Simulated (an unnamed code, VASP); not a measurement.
# Cross-check of ZrSi between VASP and the unnamed code, part 2 of 2

One calculation is typed for both programs; each brings its own data sets. How far apart do they land? The cell is generated by rule, not measured, and may not be a known phase. The cell is taken from a series of runs on this material, whose earlier steps may have relaxed, scaled, displaced or heated it; both programs get it as it stands.

VASP 6.6.1 and the unnamed code.

So far: Set-up; VASP: zone-centre phonons, PBEsol.

The structure was built from a prototype and need not be the compound's stable phase.

**3. The unnamed code: zone-centre phonons, PBEsol**

Level of this step: the unnamed code beside VASP: Kohn-Sham DFT, plane waves, PBEsol (unnamed code).

The unnamed code runs on its default PAW (the set named soft_2) files.

The same cell, functional, mesh and smearing now go to the unnamed code, which takes its cutoff from its data sets.

input.yaml

```yaml
crystal:
  lattice:
    - [4.5859149867, -3.1115e-06, 0.0]
    - [-2.2929547987, 3.9715204338, 0.0]
    - [0.0, 0.0, 5.2452497463]
  atoms:
    - { symbol: Zr, position: [0.3333333333, 0.6666666667, 0.25] }
    - { symbol: Zr, position: [0.6666666667, 0.3333333333, 0.75] }
    - { symbol: Si, position: [0.6666666667, 0.3333333333, 0.25] }
    - { symbol: Si, position: [0.3333333333, 0.6666666667, 0.75] }
kpoints:
  mp_grid: { grid: [12, 12, 6] }
hamiltonian:
  xc: pbesol
scf:
  occupations: { method: methfessel_paxton, width: 0.15 }
output:
  eigenvalues: true
phonons:
  method: dfpt
```

Run with:

```bash
> dft run input.yaml --threads 4 --pin off --max-ram 7168MiB --backend cpu --events-out ev --progress --plain --runs-dir out
```

Numbers of over 12 decimals in the logs are rounded to 6 here.

The log of the run:

```text
Engine: dft, x86_64-unknown-linux-gnu
Pseudopotentials: kind: paw
Pseudopotential: Zr, paw, valence charge 12, recommended cutoff 420 eV (normal), Zr.paw
Pseudopotential: Si, paw, valence charge 4, recommended cutoff 420 eV (normal), Si.paw
Functional definition: PBEsol
  exchange = pbesol_x
  correlation = pbesol_c
Crystal: 4 atoms, lattice volume = 95.532 Å³
Basis set: ecut = 420 eV, 1871 PW (Γ), exchange–correlation on 64×64×72 points (8 copies of the dense FFT grid, shifted against one another)
Bands: 20, of which v1, the nominal top of the filled ones, is band 16 counted from 1 (15 counted from 0)
Symmetry: 24 space group operations
k-points: 242 of 864 (irreducible under 2 space group operations, time reversal used)
Non-local potential: Zr, projectors of the file, l = 0: 3, l = 1: 2, l = 2: 2, l = 3: 2
Non-local potential: Si, projectors of the file, l = 0: 2, l = 1: 2, l = 2: 2
PAW form: soft (Blöchl's): semilocal exchange-correlation on the pseudo side does not see the compensation charge
PAW frozen core: Zr, regenerated for the run's functional, and the local potential with it (the file was generated under x = pbe(κ = 0.804, μ = 0.219515), c = pbe(β = 0.066725))
PAW frozen core: Si, regenerated for the run's functional, and the local potential with it (the file was generated under x = pbe(κ = 0.804, μ = 0.219515), c = pbe(β = 0.066725))
PAW one-centre angular grid: Zr, 590 points (default); XC on 64 Gauss nodes
PAW one-centre angular grid: Si, 110 points (default); XC on 64 Gauss nodes
Initial density: superposition of atomic densities (neutral atoms: chi_scale 0, normalization atom), corrected by the library's trained network
Initial wavefunctions: pseudopotential atomic-orbital guess
Functional: x = pbesol(κ = 0.804, μ = 0.123457), c = pbesol(β = 0.046)
SCF iter   1: F=—  HF=-9501.235636 eV  |F-HF|=—  |Δ(HF+E_count)|=         —  Δρ=4.24e-3  dr2=2.04e-2  ethr=1.77e-3  ⟨swp⟩=5.1  Hψ=23002  notcnv=0
preconditioner: auto → Kerker (q_TF=auto, 2.274 Å⁻¹)  [metal: Δε(μ)=0.021 eV  Ē_g=4.657 eV  σ=0.150 eV  W_gap=0.12  n_scr=20 (ndim 8)  ℏωp=15.2 eV  f_vac=0.000  D(μ)=0.64/eV (n_scr^D=0)]
SCF iter   2: F=—  HF=-9501.231152 eV  |F-HF|=—  |Δ(HF+E_count)|=   4.48e-3  S|Δr|=    0.00e0  Δρ=2.52e-3  dr2=8.12e-3  ethr=6.36e-5  ⟨swp⟩=1.0  Hψ=6776  notcnv=0
SCF iter   3: F=—  HF=-9501.228841 eV  |F-HF|=—  |Δ(HF+E_count)|=   2.31e-3  S|Δr|=    0.00e0  Δρ=4.05e-4  dr2=2.89e-4  ethr=2.54e-5  ⟨swp⟩=2.0  Hψ=6699  notcnv=0
SCF iter   4: F=—  HF=-9501.228860 eV  |F-HF|=—  |Δ(HF+E_count)|=   1.97e-5  S|Δr|=    0.00e0  Δρ=1.67e-4  dr2=6.02e-5  ethr=9.04e-7  ⟨swp⟩=2.6  Hψ=8029  notcnv=0
SCF iter   5: F=—  HF=-9501.228866 eV  |F-HF|=—  |Δ(HF+E_count)|=   5.24e-6  S|Δr|=    0.00e0  Δρ=5.21e-5  dr2=4.40e-6  ethr=1.88e-7  ⟨swp⟩=2.0  Hψ=6735  notcnv=0
SCF iter   6: F=—  HF=-9501.228867 eV  |F-HF|=—  |Δ(HF+E_count)|=   1.10e-6  S|Δr|=    0.00e0  Δρ=1.13e-5  dr2=1.38e-7  ethr=1.37e-8  ⟨swp⟩=2.0  Hψ=6381  notcnv=0
SCF iter   7: F=—  HF=-9501.228867 eV  |F-HF|=—  |Δ(HF+E_count)|=   3.90e-8  S|Δr|=    0.00e0  Δρ=3.83e-6  dr2=1.09e-8  ethr=4.32e-10  ⟨swp⟩=2.2  Hψ=7404  notcnv=0
SCF iter   8: F=—  HF=-9501.228867 eV  |F-HF|=—  |Δ(HF+E_count)|=   1.89e-9  S|Δr|=    0.00e0  Δρ=5.61e-7  dr2=3.16e-10  ethr=3.42e-11  ⟨swp⟩=2.7  Hψ=8627  notcnv=0
SCF iter   9: F=—  HF=-9501.228867 eV  |F-HF|=—  |Δ(HF+E_count)|=  1.58e-10  S|Δr|=    0.00e0  Δρ=1.46e-7  dr2=2.28e-11  ethr=1.00e-12  ⟨swp⟩=2.4  Hψ=7221  notcnv=0
SCF iter  10: F=-9501.228867 eV  HF=-9501.228867 eV  |F-HF|=0.00e0  |Δ(HF+E_count)|=  2.36e-11  S|Δr|=    0.00e0  Δρ=2.44e-8  dr2=5.18e-13  ethr=1.00e-12  ⟨swp⟩=5.0  Hψ=19431  notcnv=0
SCF 1 converged in 10 iterations: F = -9501.228867 eV  dr2 = 5.18e-13
  greatest PAW one-centre occupation: 0.996 electrons in one spin orbital (limit 2), on the Zr atom at site 1 (counted from 0), in its partial waves of l = 0
DFPT response loops at Γ: preconditioner auto → Kerker (q_TF=auto, 2.274 Å⁻¹) (partly filled bands, converged f_vac=0.000); β = 1.00, the filter's whole step (`scf.mixing.beta` (0.50) is not read by the response loops under this deck's `scf.mixing.preconditioner`; to damp them name `kerker` or `kerker_dos`, under which they read `scf.mixing.beta`, and type it under 1.00, their step now; both keys bind the ground state too); Broyden in place of MSR1
SCF converged after 10 iterations
Stability not checked: this state was not tested for a lower state beside it, because cold or Methfessel-Paxton smearing, or corrected tetrahedra, fill the levels in a way that the test cannot read (fill_not_monotonic; see scf.lower_state_search)
Free energy (F): -9501.228867 eV
Harris-Foulkes:  -9501.228867 eV  (|F-HF|=0.00e0)
Internal energy: -9501.229379 eV  (E = F + TS)
E sigma→0 (E₀):  -9501.228995 eV
Entropy (-TS):   0.000512 eV (0.128 meV/atom)
Fermi energy:    8.259871 eV
--- Per-component energies (eV) ---
  E_band       = -291.543465
  E_kinetic    = 745.316700
  E_local      = -1837.989152  (includes V_loc(G=0)·N_el)
  E_nonlocal   = 217.207764
  E_hartree    = 612.821439
  E_xc         = -429.973001
  E_vxc        = -473.770011  (∫ρ·V_xc dr)
  E_paw        = -6798.071133  (= ΣΔE_a)
  E_vpaw       = -167.951709  (= ΣTr[D̂ρ^β])
  E_aug_tail   = 0.000057  (compensation charges beyond the density's cutoff)
  E_ewald      = -2010.936615
  E_core_change = 0.394562  (= ΣΔE_core)
  E_smearing   = 0.000512  (= −TS)
  E_closure    = 0.000000  (closes the sum)
  Σ components = -9501.228867   (vs F -9501.228867, Δ=0.00e0)
--- Band table (eV; the first three rows and the last of 242) ---
  k-point 0: bands = [... 12 lower, 6.9252, 6.9252, 6.9757, 8.5666, 8.5666, 9.4244, 11.0749, 11.0749]
  k-point 1: bands = [... 12 lower, 6.6428, 6.7407, 6.7407, 8.7091, 8.9770, 8.9770, 11.2519, 11.2519]
  k-point 2: bands = [... 12 lower, 6.4818, 6.4923, 6.4923, 7.4001, 9.8587, 9.8587, 11.3930, 11.3930]
  k-point 241: bands = [... 12 lower, 6.7056, 6.7056, 7.3293, 7.3293, 9.3211, 9.3211, 10.8218, 10.8218]
--- Phonons (Γ-DFPT): 4 representative perturbations + reference, on 242 of 864 k-points (Σ response iterations 13) ---
  k mesh reduced under 2 symmetry operations, with k and −k counted as one. Each operation leaves every solved perturbation unchanged. A smaller set is not used because it would not reduce the number of displacements times k-points to solve
  ASR residual: 3.207e-5 → 0.000e0 eV/Å²; symmetrization residual: 5.499e-5 eV/Å²
  ASR residual per site (eV/Å²): 3.21e-5 3.21e-5 3.91e-6 3.91e-6
  Γ frequencies (cm⁻¹): 0.00 0.00 0.00 119.86 131.86 131.86 308.48 308.48 329.63 329.63 356.73 380.44
  non-analytic LO–TO correction: not included (Born effective charges unavailable; polar crystals: no LO–TO splitting at Γ)
```

It took 31 s on 4 threads of AMD EPYC 9R14 (Zen 4), shared host; peak memory 2 GiB.

In the SCF lines HF is the Harris–Foulkes energy and dr2 the Hartree energy of the density residual, in eV; the loop may stop once dr2 is under the threshold and the program's other checks hold. Hψ counts applications of the Hamiltonian.

**4. Comparison**

Known differences besides the potentials themselves: the cutoff is 420 eV in the unnamed code and 500 eV in VASP; the unnamed code makes its cores anew for this functional, VASP keeps those of its PBE data sets. Total energies have different zeros and are not compared.

The two programs side by side:

```csv
quantity,unnamed code,VASP,difference
optical mode 1 (cm⁻¹),119.9,119.7,+0.16 %
optical mode 2 to 3 (cm⁻¹),131.9,132.0,-0.13 %
optical mode 4 to 5 (cm⁻¹),308.5,309.7,-0.39 %
optical mode 6 to 7 (cm⁻¹),329.6,330.5,-0.25 %
optical mode 8 (cm⁻¹),356.7,358.9,-0.60 %
optical mode 9 (cm⁻¹),380.4,382.4,-0.51 %
```

Modes are paired by rising frequency, not by their patterns, so a pair may set unlike modes beside each other; they are those without the splitting of longitudinal modes.

**5. Results**

| Quantity | Value |
| --- | --- |
| r.m.s. difference of the optical zone-centre modes, each program's sorted by frequency (zone-centre phonons, PBEsol) | 1.2 cm⁻¹ |
| difference in optical mode 8 (zone-centre phonons, PBEsol) | -0.6 % |

What this shows: The r.m.s. difference of the optical zone-centre modes, each program's sorted by frequency is 1.2 cm⁻¹ (zone-centre phonons, PBEsol). Among the rows given in per cent, the largest difference of the zone-centre phonons, PBEsol pair is in optical mode 8, -0.6 %. How closely two codes agree says nothing of how well the functional describes the real material.

[Lines on the potential files, build, host, timing and source positions are cut from VASP's logs without a mark.]

[Logs are printed without paths, hosts, clocks, repeated set-up lines and the standing remarks that a program may print on its own settings, such as how far it seeks lower states.]

[Hosts, paths, dates, database ids (printed as entryN), source tags and the programs' standing remarks are cut or masked in the printed files.]

[VASP runs that did not converge can be left out without a line of their own.]
